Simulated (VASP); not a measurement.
Cost and result of VASP (PAW) for the band gap of PtS$_{2}$ (1T layered). Gaps are without spin-orbit coupling. Each level names its cell: its own relaxed one, PBE's, or the starting one. A gap is the smallest over the k-mesh and a band path; hybrids may have named points in place of the path, and GW has the mesh alone. The cost counts the self-consistent run with its band path or extra points (for GW, with the PBE run and the diagonalisation ahead of it), each on the mesh and cut-off of its row, so the ratios hold those differences too. With PBE it took about 40 core-seconds. The timings are rough (shared machines, no repeats); factors under 2 mean little.

Without a dispersion term in the relaxation, distances and binding between the weakly bound layers, chains or molecules are unreliable, and so is what depends on them. Here that includes the gap, which shrinks as the layers come closer: the relaxed c axis is 4.55 Å with LDA, 4.82 Å with PBEsol, 5.53 Å with SCAN, 5.60 Å with r2SCAN and 6.06 Å with PBE. The rows thus compare different layer spacings as well as functionals. Unless said otherwise, spin-orbit coupling is left out, though it shifts the bands of the heavy elements here.

| level | k-mesh | cut-off (eV) | band gap (eV) | cost over PBE |
|---|---|---|---|---|
| PBEsol (own cell) | 8×8×5 | 520 | … | within a factor of 2 |
| PBE (own cell) | 8×8×4 | 520 | 1.35 | reference |
| LDA (own cell) | 11×11×8 | 520 | 0.00 | within a factor of 2 |
| r2SCAN (own cell) | 8×8×5 | 520 | 1.36 | about 3 times |
| SCAN (own cell) | 8×8×5 | 520 | … | … |

What belongs in the gaps?

- PBEsol (own cell), band gap (eV): 0.31
- SCAN (own cell), band gap (eV): 1.47
- SCAN (own cell), cost over PBE: about 4 times

Left out are levels that failed, ran on another kind of processor or have no fit band path; at most nine are shown.

The compound is PtS2 in the 1T layered structure.
